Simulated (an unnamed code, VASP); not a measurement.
# Zn2Re (Zn-Re-Zn stack, (111) layers): VASP beside the unnamed code, part 2 of 2

Wanted: the spread between two codes on one cell, functional and k mesh. Of the first pair: The structure shown is the start of the unnamed-code relaxation below; VASP solves that cell, so the two are compared at the walk's first step.

VASP 6.6.1 and the unnamed code.

So far. Step 6 (VASP: single point, PBE, relaxed cell, pair 2): The run ends at a pressure of 0.01 GPa, with forces up to 0.018 eV/Å.

## (7) Differences

What differs besides the data sets and the points named for the pairs above, as far as they apply: the data sets hold 39 valence electrons in the unnamed code (on its PAW soft_1 files) and 31 in VASP. Total energies have different zeros and are not compared.

The largest component of a force difference here is 18 meV/Å. Where the cell holds vacuum, a pressure given here is an average over it and none of the material.

## (8) the unnamed code: relaxation, PBE

This run makes the geometry at which the two programs are then compared.

The structure compared here is the end of the unnamed-code relaxation.

input.yaml

```yaml
crystal:
  lattice:
    - [2.6746173065, -2.8078e-06, 0.0]
    - [-1.3373062216, 2.3162879367, 0.0]
    - [0.0, 0.0, 32.7808944788]
  atoms:
    - { symbol: Zn, position: [0.0, 0.0, 0.1652217728] }
    - { symbol: Re, position: [0.3333333333, 0.6666666667, 0.2362725338] }
    - { symbol: Zn, position: [0.6666666667, 0.3333333333, 0.3073232949] }
  periodic: [true, true, false]
kpoints:
  mp_grid: { grid: [12, 12, 1] }
hamiltonian:
  xc: pbe
  pseudopotentials: { kind: paw, paw: { folder: soft_1 } }
scf:
  occupations: { method: methfessel_paxton, width: 0.2 }
output:
  forces: true
  stress: true
  eigenvalues: true
relax:
  adjacent_minimum: "off"
  f_tol: 0.001
  max_steps: 60
  cell: { stress_2d_tol: 0.002 }
```

Command:

```
dft run input.yaml --threads 4 --pin off --max-ram 12288MiB --backend cpu --events-out ev --progress --plain --runs-dir out
```

Numbers of over 12 decimals in the logs are rounded to 6 here.

What it wrote:

```text
[...]
Crystal: 3 atoms, lattice volume = 203.084 Å³
Basis set: ecut = 420 eV, 4003 PW (Γ), exchange–correlation on 36×36×450 points (8 copies of the dense FFT grid, shifted against one another)
Bands: 24, of which v1, the nominal top of the filled ones, is band 20 counted from 1 (19 counted from 0)
Symmetry: 12 space group operations
[...]
k-points: 19 of 144
[...]
--- Relaxed structure (5 steps of the walk, 5 accepted, 1 SCFs on fresh bases) ---
[...]
cell:  # Å, volume = 203.3227 Å³
    - [2.676191, -2.8094662691746293e-6, 0]
    - [-1.338093, 2.317651, 0]
    - [0, 0, 32.7808944788]
  atoms:
    - { symbol: Zn, position: [1.073922067670215e-19, 1.0739227185777783e-19, 0.165340] }
    - { symbol: Re, position: [0.333333, 0.666667, 0.236273] }
    - { symbol: Zn, position: [0.666667, 0.333333, 0.307205] }
[key lines of the parts left out:]
SCF converged after 8 iterations
Free energy (F): -17506.290293 eV
Fermi energy:    -4.810652 eV
P = ½ c Tr σ = -0.0006 N/m
```

The job ended after 12 s (4 threads of Arm Neoverse V2, shared host; peak memory 0.54 GiB).

## (9) VASP: single point, PBE, relaxed cell, pair 3

The same cell, functional, mesh and smearing now go to VASP, with its own data sets.

INCAR

```
SYSTEM = Zn2Re
PREC = Accurate
ENCUT = 520
EDIFF = 1E-06
NELM = 120
ISMEAR = 1
SIGMA = 0.2
LREAL = .FALSE.
ALGO = Normal
GGA = PE
NBANDS = 21
LASPH = .TRUE.
LORBIT = 11
LWAVE = .FALSE.
LCHARG = .FALSE.
ISIF = 2
LDIPOL = .TRUE.
IDIPOL = 3
DIPOL = 0.5 0.5 0.236
LVHAR = .TRUE.
GGA_COMPAT = .FALSE.
NELMDL = -8
KPAR = 2
```

POSCAR

```
Zn2Re
1.0
    2.6761914033     -0.0000028095      0.0000000000
   -1.3380932686      2.3176511454      0.0000000000
    0.0000000000      0.0000000000     32.7808944788
Zn Re
2 1
Direct
    0.0000000000      0.0000000000      0.1653401574
    0.6666666667      0.3333333333      0.3072049103
    0.3333333333      0.6666666667      0.2362725338
```

KPOINTS

```
Automatic mesh
0
Gamma
12 12 1
0 0 0
```

PAW data sets: Zn and Re (PBE family, release 64).

Command:

```
mpirun -np 2 vasp_std
```

What it wrote:

```text
[... set-up lines as in an earlier step ...]
 entering main loop
       N       E                     dE             d eps       ncg     rms          rms(c)
DAV:   1     0.145635047325E+03    0.14564E+03   -0.13392E+04  1173   0.131E+03
DAV:   2    -0.572086934412E+01   -0.15136E+03   -0.14524E+03  1263   0.315E+02
DAV:   3    -0.145131360156E+02   -0.87923E+01   -0.83510E+01  1226   0.912E+01
DAV:   4    -0.146692854351E+02   -0.15615E+00   -0.15257E+00  1139   0.888E+00
[...]
DAV:  22    -0.135757415201E+02   -0.67929E-05   -0.30763E-07   701   0.804E-03    0.948E-04
DAV:  23    -0.135757432441E+02   -0.17240E-05   -0.94095E-08   517   0.394E-03    0.677E-04
DAV:  24    -0.135757434741E+02   -0.22999E-06   -0.51744E-08   599   0.495E-03
   1 F= -.13575743E+02 E0= -.13571862E+02  d E =-.116435E-01
```

Parts of OUTCAR (step 9):

```text
  Total       -0.0115465     -0.0115465      0.0642907      0.0000000      0.0000000      0.0000000
  in kB       -0.0909859     -0.0909859      0.5066090      0.0000000      0.0000000      0.0000000
  external PRESSURE =       0.1082124 kB  Pullay stress =       0.0000000 kB

 POSITION                                       TOTAL-FORCE (eV/Angst)
 -----------------------------------------------------------------------------------
      0.00000      0.00000      5.42000        -0.000000     -0.000000     -0.017875
      1.33810      0.77255     10.07045         0.000000      0.000000      0.017875
      0.00000      1.54510      7.74522         0.000000      0.000000     -0.000000
 -----------------------------------------------------------------------------------
    total drift:                                0.000003     -0.000001      0.000074

  FREE ENERGIE OF THE ION-ELECTRON SYSTEM (eV)
  ---------------------------------------------------
  free  energy   TOTEN  =       -13.5757434741 eV

  energy  without entropy=      -13.5640999972  energy(sigma->0) =      -13.57186232

[... 1 part as in an earlier step ...]

[... 2 further parts left out ...]
[key lines of the parts left out:]
E-fermi :  -2.7622
```

The run ends at a pressure of 0.01 GPa, with forces up to 0.018 eV/Å.

## (10) Side by side

What differs besides the data sets and the points named for the pairs above, as far as they apply: the data sets hold 39 valence electrons in the unnamed code (on its PAW soft_1 files) and 31 in VASP. Total energies have different zeros and are not compared.

The largest component of a force difference here is 18 meV/Å. Where the cell holds vacuum, a pressure given here is an average over it and none of the material.

## (11) Outcome

```
r.m.s. force difference (single point, PBE, start cell, pair 1)   : 5.6 meV/Å
r.m.s. force difference (single point, PBE, relaxed cell, pair 2) : 8.4 meV/Å
r.m.s. force difference (single point, PBE, relaxed cell, pair 3) : 8.4 meV/Å
```

In words: The r.m.s. force difference is 8.4 meV/Å (single point, PBE, relaxed cell, pair 2), within the 12 meV/Å picked in this series as the mark of a large difference. The data sets hold unlike numbers of valence electrons (39 in the unnamed code and 31 in VASP), so part of the differences may come from the potentials. How closely two codes agree says nothing of how well the functional describes the real material.

[Lines on the potential files, build, host, timing and source positions are cut from VASP's logs without a mark.]

[Logs are printed without paths, hosts, clocks, repeated set-up lines and the standing remarks that a program may print on its own settings, such as how far it seeks lower states.]

[Hosts, paths, dates, database ids (printed as entryN), source tags and the programs' standing remarks are cut or masked in the printed files.]

[VASP runs that did not converge can be left out without a line of their own.]
